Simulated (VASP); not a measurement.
# SmBe: structure and properties in VASP, part 2 of 4

What structure does SmBe take at this level, and what are its properties? The cell is invented: it takes the structure of a Materials Project entry for HoCd (space group 221 there), with all of its atoms replaced by other elements, volume scaled by an estimate. It may not be a known or stable phase.

VASP 6.6.1, plane waves and PAW; the level of theory is named at each step.

Still holding for the runs below: The cell holds one magnetic atom, so no antiferromagnetic order fits into it. The k-mesh is coarse for a metal. Without U or exact exchange the f electrons of Sm come out too delocalised, which can shrink the cell and pin f bands at the Fermi level.

So far, moment of the cell, from the last line of the log (μB): step 2 (relaxing cell and atoms (vdW-DF)) 5.95.

**3. Second relaxation**

Level of this step: vdW-DF, spin-polarised from a ferromagnetic start (one magnetic atom a cell); plane waves and PAW (Sm, Be); invented cell (VASP).

The basis stayed that of the start cell while the cell moved. A rerun from the cell reached resets it; the error of the finite cutoff stays.

File INCAR:

```
SYSTEM = SmBe
PREC = Accurate
ENCUT = 450
EDIFF = 1E-06
NELM = 100
ISMEAR = 1
SIGMA = 0.2
LREAL = .FALSE.
ALGO = Normal
GGA = RE
AGGAC = 0
LUSE_VDW = .TRUE.
LASPH = .TRUE.
NBANDS = 16
ISPIN = 2
MAGMOM = 5 0
LMAXMIX = 6
LORBIT = 11
LWAVE = .FALSE.
LCHARG = .FALSE.
IBRION = 2
NSW = 60
ISIF = 3
EDIFFG = -0.01
```

File POSCAR:

```
SmBe
1.0
    3.5628988719      0.0000000000      0.0000000000
    0.0000000000      3.5628988719      0.0000000000
    0.0000000000      0.0000000000      3.5628988719
Sm Be
1 1
Direct
    0.5000000000      0.5000000000      0.5000000000
    0.0000000000      0.0000000000      0.0000000000
```

File KPOINTS:

```
Automatic mesh
0
Gamma
8 8 8
0 0 0
```

Potentials, in the order of the species: Sm and Be (PBE family, release 64).

Started as:

```bash
$ mpirun -np 1 vasp_std
```

The program printed:

```text
[banner, memory and clock lines left out]
running    1 mpi-ranks, on    1 nodes
 distrk:  each k-point on    1 cores,    1 groups
 distr:  one band on    1 cores,    1 groups

 POSCAR found type information on POSCAR SmBe
 POSCAR found :  2 types and       2 ions
 [... a notice as in an earlier step ...]

 [... a notice as in an earlier step ...]

 LDA part: xc-table for (Slater+PW92), standard interpolation
 POSCAR, INCAR and KPOINTS ok, starting setup
 FFT: planning ... GRIDC
 FFT: planning ... GRID_SOFT
 FFT: planning ... GRID
 WAVECAR not read
 entering main loop
       N       E                     dE             d eps       ncg     rms          rms(c)
DAV:   1     0.110185351630E+03    0.11019E+03   -0.62965E+03  2544   0.385E+03
DAV:   2     0.999726067482E+01   -0.10019E+03   -0.93285E+02  3032   0.288E+02
DAV:   3    -0.379850602088E+01   -0.13796E+02   -0.13554E+02  3544   0.105E+02
DAV:   4    -0.546080925408E+01   -0.16623E+01   -0.15830E+01  4216   0.288E+01
DAV:   5    -0.558142384825E+01   -0.12061E+00   -0.11842E+00  3296   0.800E+00    0.315E+01
DAV:   6    -0.143032680221E+02   -0.87218E+01   -0.19101E+01  2864   0.137E+02    0.105E+02
DAV:   7    -0.106286117256E+02    0.36747E+01   -0.22987E+00  3472   0.346E+01    0.470E+01
DAV:   8    -0.754121077563E+01    0.30874E+01   -0.11850E+01  3176   0.769E+01    0.210E+01
DAV:   9    -0.763660145108E+01   -0.95391E-01   -0.12765E+00  4280   0.155E+01    0.172E+01
DAV:  10    -0.760210426148E+01    0.34497E-01   -0.13009E+00  3376   0.297E+01    0.121E+01
DAV:  11    -0.752796251847E+01    0.74142E-01   -0.20722E-01  4136   0.549E+00    0.108E+01
DAV:  12    -0.752850905368E+01   -0.54654E-03   -0.13335E-02  3896   0.157E+00    0.984E+00
DAV:  13    -0.754387256069E+01   -0.15364E-01   -0.56934E-03  3744   0.969E-01    0.897E+00
DAV:  14    -0.755193953153E+01   -0.80670E-02   -0.12174E-02  3576   0.222E+00    0.651E+00
DAV:  15    -0.756270379126E+01   -0.10764E-01   -0.60416E-03  4032   0.110E+00    0.350E+00
DAV:  16    -0.756506907137E+01   -0.23653E-02   -0.33866E-03  3984   0.120E+00    0.158E+00
DAV:  17    -0.756578699241E+01   -0.71792E-03   -0.14473E-03  3816   0.464E-01    0.457E-01
DAV:  18    -0.756585463448E+01   -0.67642E-04   -0.22981E-04  4136   0.157E-01    0.353E-01
DAV:  19    -0.756584985388E+01    0.47806E-05   -0.31325E-05  3984   0.814E-02    0.263E-01
DAV:  20    -0.756585099683E+01   -0.11429E-05   -0.13626E-05  3672   0.391E-02    0.125E-01
DAV:  21    -0.756584738183E+01    0.36150E-05   -0.12095E-05  3600   0.824E-02    0.103E-02
DAV:  22    -0.756584805885E+01   -0.67702E-06   -0.10603E-06  2648   0.884E-03
   1 F= -.75658481E+01 E0= -.75554450E+01  d E =-.756585E+01  mag=     5.9504
 curvature:   0.00 expect dE= 0.000E+00 dE for cont linesearch  0.000E+00
 trial: gam= 0.00000 g(F)=  0.000E+00 g(S)=  0.208E-03 ort = 0.000E+00 (trialstep = 0.100E+01)
 search vector abs. value=  0.208E-03
 bond charge predicted
       N       E                     dE             d eps       ncg     rms          rms(c)
DAV:   1    -0.759311780608E+01   -0.27270E-01   -0.11703E-01  3104   0.515E+00    0.312E+00
DAV:   2    -0.819948274222E+01   -0.60636E+00   -0.39183E+00  3192   0.306E+01    0.174E+01
DAV:   3    -0.755287667413E+01    0.64661E+00   -0.95785E-01  3064   0.249E+01    0.854E-01
DAV:   4    -0.756538462482E+01   -0.12508E-01   -0.28337E-02  3688   0.112E+00    0.601E-01
DAV:   5    -0.756591061271E+01   -0.52599E-03   -0.43890E-03  3952   0.726E-01    0.373E-01
DAV:   6    -0.756592210373E+01   -0.11491E-04   -0.26828E-04  3896   0.237E-01    0.335E-01
DAV:   7    -0.756591514029E+01    0.69634E-05   -0.55214E-05  4144   0.813E-02    0.256E-01
DAV:   8    -0.756591139729E+01    0.37430E-05   -0.58526E-04  3840   0.290E-01    0.763E-02
DAV:   9    -0.756590145340E+01    0.99439E-05   -0.45765E-05  4112   0.104E-01    0.508E-02
DAV:  10    -0.756590131135E+01    0.14205E-06   -0.51216E-06  3416   0.235E-02
   2 F= -.75659013E+01 E0= -.75554617E+01  d E =-.532525E-04  mag=     5.9520
 trial-energy change:   -0.000053  1 .order   -0.000058   -0.000208    0.000093
 step:   0.6720(harm=  0.6924)  dis= 0.00000  next Energy=    -7.565917 (dE=-0.686E-04)
 bond charge predicted
       N       E                     dE             d eps       ncg     rms          rms(c)
DAV:   1    -0.756964926523E+01   -0.37478E-02   -0.14729E-02  3128   0.173E+00    0.134E+00
DAV:   2    -0.767439806483E+01   -0.10475E+00   -0.49223E-01  3104   0.139E+01    0.719E+00
DAV:   3    -0.756447113466E+01    0.10993E+00   -0.43551E-01  3032   0.114E+01    0.542E-01
DAV:   4    -0.756576438618E+01   -0.12933E-02   -0.54174E-03  3968   0.832E-01    0.119E-01
DAV:   5    -0.756590193431E+01   -0.13755E-03   -0.30168E-04  4256   0.200E-01    0.536E-02
DAV:   6    -0.756590644804E+01   -0.45137E-05   -0.29514E-05  3848   0.337E-02    0.271E-02
DAV:   7    -0.756590138810E+01    0.50599E-05   -0.92548E-06  3592   0.331E-02    0.159E-02
DAV:   8    -0.756590034208E+01    0.10460E-05   -0.25660E-06  2464   0.181E-02    0.869E-03
DAV:   9    -0.756590091589E+01   -0.57381E-06   -0.18019E-06  2064   0.111E-02
   3 F= -.75659009E+01 E0= -.75554833E+01  d E =-.528570E-04  mag=     5.9511
 curvature:  -0.34 expect dE=-0.926E-07 dE for cont linesearch -0.926E-07
 trial: gam=-0.03461 g(F)=  0.456E-68 g(S)=  0.269E-06 ort = 0.748E-05 (trialstep = 0.934E+00)
 search vector abs. value=  0.446E-09
 reached required accuracy - stopping structural energy minimisation
```

The job ended after 4.9 min (1 MPI rank of AMD EPYC 7R43, shared host; peak memory 0.34 GiB).

OUTCAR, selected parts (step 3):

```text
  LATTYP: Found a simple cubic cell.
 ALAT       =     3.5628988719

The static configuration has the point symmetry O_h .

 Found     35 irreducible k-points:

   dimension x,y,z NGX =    28 NGY =   28 NGZ =   28
   dimension x,y,z NGXF=    56 NGYF=   56 NGZF=   56

   ENCUT  =  450.0 eV  33.07 Ry    5.75 a.u.   6.16  6.16  6.16*2*pi/ulx,y,z

   NELECT =      18.0000    total number of electrons

 E-fermi :   3.1413

 spin component 1
 k-point     1 :       0.0000    0.0000    0.0000
  band No.  band energies     occupation
    ...
     10       3.0247      0.91229
     11       3.0247      0.91219
     12       3.0247      0.91219
     13       3.1235      0.57519
     14       3.1235      0.57519
     15       7.1281     -0.00000
     16       7.1282     -0.00000

 k-point     2 :       0.1250    0.0000    0.0000
  band No.  band energies     occupation
    ...
      9       2.6146      1.00062
     10       2.9612      1.01154
     11       3.0325      0.89324
     12       3.0326      0.89314
     13       3.1201      0.58907
     14       3.2781      0.04581
     15       6.4226     -0.00000
     16       6.4226     -0.00000

 k-point     3 :       0.2500    0.0000    0.0000
  band No.  band energies     occupation
    ...
      9       2.6508      1.00143
     10       2.8167      1.02201
     11       2.9161      1.03375
     12       3.0553      0.82944
     13       3.0553      0.82932
     14       3.5638     -0.00547
     15       5.4722     -0.00000
     16       5.4722     -0.00000

 k-point     4 :       0.3750    0.0000    0.0000
  band No.  band energies     occupation
    ...
      9       2.6982      1.00375
     10       2.6982      1.00375
     11       2.8961      1.03546
     12       3.0874      0.71932
     13       3.0874      0.71918
     14       3.8608     -0.00000
     15       4.7830     -0.00000
     16       4.7830     -0.00000

Total vdW correction in eV:      2.7559951

  Total        0.0019263      0.0019263      0.0019263      0.0000000      0.0000000     -0.0000000
  in kB        0.0680595      0.0680595      0.0680595      0.0000000      0.0000000     -0.0000000
  external PRESSURE =       0.0680595 kB  Pullay stress =       0.0000000 kB

  energy-cutoff  :      450.00
  volume of cell :       45.35
      direct lattice vectors                 reciprocal lattice vectors
     3.565997773  0.000000000 -0.000000000     0.280426423  0.000000000  0.000000000
     0.000000000  3.565997773 -0.000000000    -0.000000000  0.280426423  0.000000000
    -0.000000000 -0.000000000  3.565997773     0.000000000  0.000000000  0.280426423

 POSITION                                       TOTAL-FORCE (eV/Angst)
 -----------------------------------------------------------------------------------
      1.78300      1.78300      1.78300        -0.000000     -0.000000      0.000000
      0.00000      0.00000      0.00000         0.000000      0.000000      0.000000
 -----------------------------------------------------------------------------------
    total drift:                                0.000000      0.000000      0.000000

  FREE ENERGIE OF THE ION-ELECTRON SYSTEM (eV)
  ---------------------------------------------------
  free  energy   TOTEN  =        -7.5659009159 eV

  energy  without entropy=       -7.5346482150  energy(sigma->0) =       -7.55548335

Total vdW correction in eV:      2.7559945

 total charge
# of ion       s       p       d       f       tot
--------------------------------------------------
    1        2.058   5.643   0.448   5.480  13.629
    2        0.478   0.397   0.000   0.000   0.875
--------------------------------------------------
tot          2.536   6.040   0.448   5.480  14.505

 magnetization (x)
# of ion       s       p       d       f       tot
--------------------------------------------------
    1       -0.014  -0.086   0.098   5.451   5.449
    2       -0.009   0.032   0.000   0.000   0.023
--------------------------------------------------
tot         -0.023  -0.054   0.098   5.451   5.472

[... 5 parts as in an earlier step ...]

[... 9 further parts left out ...]
```

CONTCAR:

```
SmBe
   1.00000000000000
     3.5659977732976906    0.0000000000000000   -0.0000000000000000
     0.0000000000000000    3.5659977732976906   -0.0000000000000000
    -0.0000000000000000   -0.0000000000000000    3.5659977732976906
  Sm              Be
     1     1
Direct
     0.5000000000000000    0.5000000000000000    0.5000000000000000
     0.0000000000000000    0.0000000000000000    0.0000000000000000
```

Little changed from the start: no atom moved by 0.005 Å and no cell edge by 0.1 %.

This step gave:

```
free energy (TOTEN)             : -7.566 eV
energy at zero smearing         : -7.555 eV
Fermi energy                    : 3.141 eV
pressure                        : 0.006806 GPa
SCF cycles over all ionic steps : 41
```

It ends with forces that vanish by symmetry and a pressure of 0.01 GPa.

**4. Density, ELF and potential (vdW-DF)**

A single point on the relaxed cell gives a clean self-consistent state, with density, ELF and potential written out.

INCAR, as its differences from that of step 3:

```diff
@@ -19,6 +19,5 @@
 LWAVE = .FALSE.
-LCHARG = .FALSE.
-IBRION = 2
-NSW = 60
-ISIF = 3
-EDIFFG = -0.01
+LCHARG = .TRUE.
+ISIF = 2
+LELF = .TRUE.
+LVHAR = .TRUE.
```

File POSCAR:

```
SmBe
1.0
    3.5659977733      0.0000000000      0.0000000000
    0.0000000000      3.5659977733      0.0000000000
    0.0000000000      0.0000000000      3.5659977733
Sm Be
1 1
Direct
    0.5000000000      0.5000000000      0.5000000000
    0.0000000000      0.0000000000      0.0000000000
```

KPOINTS is that of step 3.

Started as:

```bash
$ mpirun -np 1 vasp_std
```

The program printed:

```text
[... set-up lines as in an earlier step ...]
 entering main loop
       N       E                     dE             d eps       ncg     rms          rms(c)
DAV:   1     0.110158317569E+03    0.11016E+03   -0.63587E+03  2600   0.392E+03
DAV:   2     0.951998876302E+01   -0.10064E+03   -0.93393E+02  3088   0.283E+02
DAV:   3    -0.401999613203E+01   -0.13540E+02   -0.13288E+02  3512   0.102E+02
DAV:   4    -0.545956011808E+01   -0.14396E+01   -0.13787E+01  4136   0.277E+01
DAV:   5    -0.557473114982E+01   -0.11517E+00   -0.11387E+00  3336   0.806E+00    0.315E+01
DAV:   6    -0.141845924085E+02   -0.86099E+01   -0.18693E+01  2888   0.135E+02    0.103E+02
DAV:   7    -0.105692179920E+02    0.36154E+01   -0.22735E+00  3464   0.345E+01    0.453E+01
DAV:   8    -0.759099285802E+01    0.29782E+01   -0.12538E+01  3184   0.770E+01    0.220E+01
DAV:   9    -0.760413250181E+01   -0.13140E-01   -0.11265E+00  4168   0.128E+01    0.166E+01
DAV:  10    -0.752670158006E+01    0.77431E-01   -0.10172E+00  3424   0.257E+01    0.111E+01
DAV:  11    -0.753001641348E+01   -0.33148E-02   -0.11971E-01  4096   0.296E+00    0.101E+01
DAV:  12    -0.752954327926E+01    0.47313E-03   -0.80822E-03  3920   0.122E+00    0.945E+00
DAV:  13    -0.754843999523E+01   -0.18897E-01   -0.14357E-02  3632   0.170E+00    0.857E+00
DAV:  14    -0.754889580610E+01   -0.45581E-03   -0.45117E-03  3704   0.133E+00    0.738E+00
DAV:  15    -0.756063093637E+01   -0.11735E-01   -0.44566E-03  3808   0.122E+00    0.485E+00
DAV:  16    -0.756515847206E+01   -0.45275E-02   -0.81538E-03  3944   0.187E+00    0.181E+00
DAV:  17    -0.756598222564E+01   -0.82375E-03   -0.28196E-03  4184   0.948E-01    0.456E-01
DAV:  18    -0.756610845910E+01   -0.12623E-03   -0.13533E-03  4104   0.463E-01    0.405E-01
DAV:  19    -0.756604778979E+01    0.60669E-04   -0.21078E-04  3880   0.248E-01    0.143E-01
DAV:  20    -0.756604539160E+01    0.23982E-05   -0.32852E-05  4216   0.364E-02    0.935E-02
DAV:  21    -0.756604941186E+01   -0.40203E-05   -0.55136E-06  3304   0.312E-02    0.834E-02
DAV:  22    -0.756604418035E+01    0.52315E-05   -0.46235E-06  2296   0.402E-02    0.418E-02
DAV:  23    -0.756604265909E+01    0.15213E-05   -0.28471E-06  2368   0.331E-02    0.110E-02
DAV:  24    -0.756604326029E+01   -0.60120E-06   -0.18239E-06  2096   0.173E-02
   1 F= -.75660433E+01 E0= -.75556255E+01  d E =-.312534E-01  mag=     5.9511
```

The job ended after 3 min (1 MPI rank; peak memory 0.34 GiB).

Parts of OUTCAR (step 4):

```text
  LATTYP: Found a simple cubic cell.
 ALAT       =     3.5659977733

The static configuration has the point symmetry O_h .

 Found     35 irreducible k-points:

   ENCUT  =  450.0 eV  33.07 Ry    5.75 a.u.   6.17  6.17  6.17*2*pi/ulx,y,z

   NELECT =      18.0000    total number of electrons

 E-fermi :   3.1413

 spin component 1
 k-point     1 :       0.0000    0.0000    0.0000
  band No.  band energies     occupation
    ...
     10       3.0243      0.91318
     11       3.0243      0.91309
     12       3.0243      0.91309
     13       3.1233      0.57576
     14       3.1233      0.57576
     15       7.1281     -0.00000
     16       7.1281     -0.00000

 k-point     2 :       0.1250    0.0000    0.0000
  band No.  band energies     occupation
    ...
      9       2.6146      1.00062
     10       2.9611      1.01153
     11       3.0325      0.89321
     12       3.0326      0.89311
     13       3.1201      0.58894
     14       3.2781      0.04577
     15       6.4226     -0.00000
     16       6.4226     -0.00000

 k-point     3 :       0.2500    0.0000    0.0000
  band No.  band energies     occupation
    ...
      9       2.6508      1.00143
     10       2.8168      1.02202
     11       2.9161      1.03374
     12       3.0553      0.82940
     13       3.0553      0.82928
     14       3.5638     -0.00547
     15       5.4722     -0.00000
     16       5.4722     -0.00000

 k-point     4 :       0.3750    0.0000    0.0000
  band No.  band energies     occupation
    ...
      9       2.6982      1.00375
     10       2.6982      1.00375
     11       2.8961      1.03546
     12       3.0874      0.71927
     13       3.0874      0.71913
     14       3.8608     -0.00000
     15       4.7830     -0.00000
     16       4.7830     -0.00000

Total vdW correction in eV:      2.7560052

  Total        0.0067975      0.0067975      0.0067975      0.0000000      0.0000000     -0.0000000
  in kB        0.2401686      0.2401686      0.2401686      0.0000000      0.0000000     -0.0000000
  external PRESSURE =       0.2401686 kB  Pullay stress =       0.0000000 kB

  energy-cutoff  :      450.00
  volume of cell :       45.35
      direct lattice vectors                 reciprocal lattice vectors
     3.565997773  0.000000000  0.000000000     0.280426423  0.000000000  0.000000000
     0.000000000  3.565997773  0.000000000     0.000000000  0.280426423  0.000000000
     0.000000000  0.000000000  3.565997773     0.000000000  0.000000000  0.280426423

 POSITION                                       TOTAL-FORCE (eV/Angst)
 -----------------------------------------------------------------------------------
      1.78300      1.78300      1.78300         0.000000      0.000000      0.000000
      0.00000      0.00000      0.00000         0.000000      0.000000      0.000000
 -----------------------------------------------------------------------------------
    total drift:                                0.000000      0.000000      0.000000

  FREE ENERGIE OF THE ION-ELECTRON SYSTEM (eV)
  ---------------------------------------------------
  free  energy   TOTEN  =        -7.5660432603 eV

  energy  without entropy=       -7.5347898977  energy(sigma->0) =       -7.55562547

Total vdW correction in eV:      2.7559919

[... 7 parts as in an earlier step ...]

[... 9 further parts left out ...]
```

With spin, VASP writes an ELF for each channel.

This step gave:

* SCF cycles: 24
* energy at zero smearing: -7.556 eV
* pressure: 0.02402 GPa

Valence electrons inside each PAW sphere by angular momentum. Sphere charges, by row:

```tsv
atom	s (e)	p (e)	d (e)	f (e)	tot (e)
Sm1	2.058	5.643	0.448	5.48	13.63
Be2	0.478	0.397	0	0	0.875
```

Spin density in the ac plane at fractional y = 0.000, with atoms of Be within 0.2 Å of it.

Values in units of 1e-2 e/Å³, 14 rows by 14 columns, each cell a mean:
```
0.3 0.4 0.5 0.5 0.6 0.7 0.7 0.8 0.7 0.7 0.6 0.5 0.5 0.4
0.5 0.5 0.5 0.6 0.7 0.8 0.8 0.8 0.8 0.7 0.6 0.6 0.5 0.5
0.5 0.5 0.6 0.7 0.8 0.9 0.9 1.0 0.9 0.8 0.7 0.6 0.6 0.5
0.6 0.6 0.7 0.8 0.9 1.0 1.1 1.1 1.1 1.0 0.9 0.7 0.6 0.6
0.7 0.7 0.8 0.9 1.0 1.2 1.4 1.4 1.3 1.2 1.0 0.8 0.7 0.7
0.7 0.7 0.8 1.0 1.1 1.4 1.5 1.5 1.5 1.3 1.1 0.9 0.8 0.7
0.7 0.8 0.9 1.0 1.2 1.4 1.5 1.5 1.5 1.4 1.1 1.0 0.8 0.8
0.7 0.8 0.8 1.0 1.2 1.4 1.5 1.5 1.5 1.4 1.1 0.9 0.8 0.7
0.7 0.7 0.8 0.9 1.1 1.2 1.4 1.4 1.4 1.2 1.0 0.9 0.8 0.7
0.6 0.6 0.7 0.8 0.9 1.1 1.2 1.2 1.1 1.0 0.9 0.8 0.7 0.6
0.5 0.5 0.6 0.7 0.8 0.9 1.0 1.0 1.0 0.9 0.8 0.7 0.6 0.5
0.5 0.5 0.5 0.6 0.7 0.8 0.8 0.9 0.8 0.8 0.7 0.6 0.5 0.5
0.4 0.5 0.5 0.5 0.6 0.7 0.8 0.8 0.7 0.7 0.6 0.5 0.5 0.4
0.2 0.4 0.5 0.5 0.6 0.7 0.7 0.7 0.7 0.7 0.6 0.5 0.5 0.3
```
Columns run along a (3.6 Å), rows up along c (3.6 Å). Atoms in or near the plane, at fractional coordinates: Be at (0.00, 0.00).

Valence density in the ac plane at fractional y = 0.000, with atoms of Be within 0.2 Å of it. It is the smooth field of the valence electrons, not physical close to the nuclei.

Ten even steps from '0' (0.06 e/Å³) to '9' (0.20 e/Å³), each cell a mean:
```
36997543458985
89986433357998
99875322345799
87653221234578
65432211123455
44322110112334
33321100011233
44322110112234
55432111122345
77653221223567
99865322235789
89986433346899
46997543457996
04897543468983
```
Columns run along a (3.6 Å), rows up along c (3.6 Å). Atoms in or near the plane, at fractional coordinates: Be at (0.00, 0.00).

ELF of up spins in the ac plane at fractional y = 0.000, with atoms of Be within 0.2 Å of it. It is the smooth field of the valence electrons, not physical close to the nuclei.

Ten even steps from '0' (0.02) to '9' (0.74), each cell a mean:
```
01489998999741
34789877789864
78888655678887
99986433346899
99864211124789
98753100113679
98742100013578
98752100013579
99864211124689
99975422346899
88987654568888
45799877789874
02589988899841
00489999999730
```
Columns run along a (3.6 Å), rows up along c (3.6 Å). Atoms in or near the plane, at fractional coordinates: Be at (0.00, 0.00).

In this run the pressure is 0.02 GPa, small enough to go on.

(Part 2 of 4 ends here.)

[Lines on the potential files, build, host, timing and source positions are cut from VASP's logs without a mark.]

[Logs are printed without paths, hosts, clocks, repeated set-up lines and the standing remarks that a program may print on its own settings, such as how far it seeks lower states.]

[Hosts, paths, dates, database ids (printed as entryN), source tags and the programs' standing remarks are cut or masked in the printed files.]

[A measured line is paired with the nearest computed mode of its activity, which favours agreement.]

[In band tables of VASP the shares of atoms and orbitals are scaled to a sum of 1 inside the atoms' spheres.]
